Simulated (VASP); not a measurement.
Method: MS2 meta-GGA, VASP's PBE PAW potentials (set 64) (plane waves; VASP 6.6.1).

VASP input:

**INCAR**
```
LMIXTAU=T
LREAL=F   # projection in real space or not
LCHARG=F
LMAXMIX=4   # l cut-off of mixed one-centre charges
ALGO=Normal   # blocked Davidson
PREC=Accurate
NELM=100
SIGMA=0.05
ENCUT=520   # plane-wave cut-off (eV)
EDIFF=1E-7   # SCF stop (eV)
LASPH=T   # aspherical one-centre terms
ISIF=2   # forces and stress, cell fixed
METAGGA=MS2
LWAVE=F
ISMEAR=0   # Gaussian
SYSTEM=YN
```

**KPOINTS**
```
Regular mesh
0
G
 9 9 9
0 0 0
```

### POSCAR
```
YN
1
    0.0000000000     2.4656686264     2.4656686264
    2.4656686264     0.0000000000     2.4656686264
    2.4656686264     2.4656686264     0.0000000000
Y N
1 1
Direct
  0.0000000000   0.0000000000   0.0000000000
  0.5000000000   0.5000000000   0.5000000000
```

POTCAR, in this order: Y_sv N (PBE.64 set). Program: vasp_std.

The resulting files:

**OSZICAR**
```
       N       E                     dE             d eps       ncg     rms          rms(c)
DAV:   1     0.323773991889E+02    0.32377E+02   -0.81623E+03   848   0.125E+03
DAV:   2    -0.398772225413E+02   -0.72255E+02   -0.66970E+02  1112   0.237E+02
DAV:   3    -0.433917659427E+02   -0.35145E+01   -0.33635E+01  1148   0.462E+01
DAV:   4    -0.434803294696E+02   -0.88564E-01   -0.88347E-01  1012   0.657E+00
DAV:   5    -0.434845965881E+02   -0.42671E-02   -0.42665E-02  1260   0.966E-01    0.407E+01
DAV:   6    -0.159777891736E+02    0.27507E+02   -0.69970E+01   976   0.454E+01    0.245E+01
DAV:   7    -0.231343899131E+02   -0.71566E+01   -0.13369E+01  1052   0.239E+01    0.217E+01
DAV:   8    -0.171348500144E+02    0.59995E+01   -0.21412E+01  1444   0.243E+01    0.166E+01
DAV:   9    -0.203182847570E+02   -0.31834E+01   -0.22330E+01  1300   0.277E+01    0.629E+00
DAV:  10    -0.209994600537E+02   -0.68118E+00   -0.15623E+00  1100   0.106E+01    0.207E+00
DAV:  11    -0.210660670094E+02   -0.66607E-01   -0.78497E-02  1240   0.228E+00    0.269E+00
DAV:  12    -0.207756476514E+02    0.29042E+00   -0.27597E+00  1056   0.816E+00    0.284E+00
DAV:  13    -0.206428473893E+02    0.13280E+00   -0.23403E-01  1184   0.353E+00    0.193E+00
DAV:  14    -0.206773021664E+02   -0.34455E-01   -0.39845E-02   976   0.228E+00    0.105E+00
DAV:  15    -0.206977992568E+02   -0.20497E-01   -0.73417E-02  1080   0.148E+00    0.133E+00
DAV:  16    -0.206805686938E+02    0.17231E-01   -0.24862E-02  1164   0.939E-01    0.693E-01
DAV:  17    -0.206863273622E+02   -0.57587E-02   -0.41091E-03   996   0.816E-01    0.529E-01
DAV:  18    -0.206863234976E+02    0.38646E-05   -0.26791E-04  1204   0.123E-01    0.536E-01
DAV:  19    -0.206862658634E+02    0.57634E-04   -0.31564E-04   848   0.267E-01    0.410E-01
DAV:  20    -0.206857594452E+02    0.50642E-03   -0.19215E-04  1048   0.155E-01    0.324E-01
DAV:  21    -0.206846376172E+02    0.11218E-02   -0.10065E-03  1288   0.256E-01    0.175E-01
DAV:  22    -0.206842848259E+02    0.35279E-03   -0.42410E-04  1244   0.215E-01    0.121E-01
DAV:  23    -0.206843651921E+02   -0.80366E-04   -0.54100E-04  1236   0.156E-01    0.154E-01
DAV:  24    -0.206843272747E+02    0.37917E-04   -0.47398E-05  1272   0.575E-02    0.117E-01
DAV:  25    -0.206843256770E+02    0.15978E-05   -0.50920E-05  1244   0.742E-02    0.670E-02
DAV:  26    -0.206843552367E+02   -0.29560E-04   -0.43119E-05  1304   0.562E-02    0.355E-02
DAV:  27    -0.206843549989E+02    0.23784E-06   -0.53604E-06  1200   0.266E-02    0.235E-02
DAV:  28    -0.206843754215E+02   -0.20423E-04   -0.24141E-06   852   0.243E-02    0.124E-02
DAV:  29    -0.206843534135E+02    0.22008E-04   -0.19610E-06  1156   0.147E-02    0.199E-03
DAV:  30    -0.206843555367E+02   -0.21232E-05   -0.36361E-07  1236   0.537E-03    0.130E-03
DAV:  31    -0.206843534762E+02    0.20604E-05   -0.26733E-08   440   0.239E-03    0.148E-03
DAV:  32    -0.206843547777E+02   -0.13015E-05   -0.32533E-08   432   0.206E-03    0.482E-04
DAV:  33    -0.206843548820E+02   -0.10423E-06   -0.10937E-08   432   0.967E-04    0.238E-04
DAV:  34    -0.206843549852E+02   -0.10327E-06   -0.57333E-09   424   0.742E-04    0.139E-04
DAV:  35    -0.206843550471E+02   -0.61853E-07   -0.23764E-09   432   0.351E-04
   1 F= -.20684355E+02 E0= -.20684355E+02  d E =-.210796E-13
```

OUTCAR:
```
------------------------ aborting loop because EDIFF is reached ----------------------------------------
  FORCE on cell =-STRESS in cart. coord.  units (eV):
  Direction    XX          YY          ZZ          XY          YZ          ZX
  --------------------------------------------------------------------------------------
  Total       -0.8740354     -0.8740354     -0.8740354     -0.0000000     -0.0000000     -0.0000000
  in kB      -46.7095289    -46.7095289    -46.7095289     -0.0000000     -0.0000000     -0.0000000
  external PRESSURE =     -46.7095289 kB  Pullay stress =       0.0000000 kB
  volume of cell :       29.98
      direct lattice vectors                 reciprocal lattice vectors
     0.000000000  2.465668626  2.465668626    -0.202784752  0.202784752  0.202784752
     2.465668626  0.000000000  2.465668626     0.202784752 -0.202784752  0.202784752
     2.465668626  2.465668626  0.000000000     0.202784752  0.202784752 -0.202784752
 POSITION                                       TOTAL-FORCE (eV/Angst)
 -----------------------------------------------------------------------------------
      0.00000      0.00000      0.00000        -0.000000      0.000000     -0.000000
      2.46567      2.46567      2.46567         0.000000     -0.000000      0.000000
 -----------------------------------------------------------------------------------
    total drift:                                0.000000      0.000000      0.000000
  FREE ENERGIE OF THE ION-ELECTRON SYSTEM (eV)
  ---------------------------------------------------
  free  energy   TOTEN  =       -20.6843550471 eV

  energy  without entropy=      -20.6843550471  energy(sigma->0) =      -20.68435505
```
(Selected blocks of OUTCAR.)

File OUTCAR:
```
 val. band max:        3.8727899818   @ k =   0.0000   0.0000   0.0000

 cond. band min:       4.3705501048   @ k =   0.4444   0.4444   0.0000


 Fermi energy:         4.1300286851

 k-point     1 :       0.0000    0.0000    0.0000
  band No.  band energies     occupation
      1     -38.1354      2.00000
      2     -17.2458      2.00000
      3     -17.2457      2.00000
      4     -17.2457      2.00000
      5      -9.9134      2.00000
      6       3.8728      2.00000
      7       3.8728      2.00000
      8       3.8728      2.00000
      9       7.2860      0.00000
     10       7.2860      0.00000
     11       7.2860      0.00000
     12       8.0961      0.00000

 k-point     2 :       0.1111    0.0000    0.0000
  band No.  band energies     occupation
      1     -38.1232      2.00000
      2     -17.3853      2.00000
      3     -17.2545      2.00000
      4     -17.2545      2.00000
      5      -9.7184      2.00000
      6       3.1331      2.00000
      7       3.4902      2.00000
      8       3.4902      2.00000
      9       7.3502      0.00000
     10       7.5812      0.00000
     11       7.5812      0.00000
     12       8.8118      0.00000

 k-point     3 :       0.2222    0.0000    0.0000
  band No.  band energies     occupation
      1     -38.0922      2.00000
      2     -17.7145      2.00000
      3     -17.2765      2.00000
      4     -17.2765      2.00000
      5      -9.2406      2.00000
      6       1.7911      2.00000
      7       2.7466      2.00000
      8       2.7466      2.00000
      9       7.6085      0.00000
     10       8.3571      0.00000
     11       8.3571      0.00000
     12      10.2039      0.00000

 k-point     4 :       0.3333    0.0000    0.0000
  band No.  band energies     occupation
      1     -38.0567      2.00000
      2     -18.0553      2.00000
      3     -17.3013      2.00000
      4     -17.3012      2.00000
      5      -8.7106      2.00000
      6       0.6213      2.00000
...
```

The compound is YN in the rock salt structure. This cell is one point of a volume scan, at 1.03 of the reference volume.
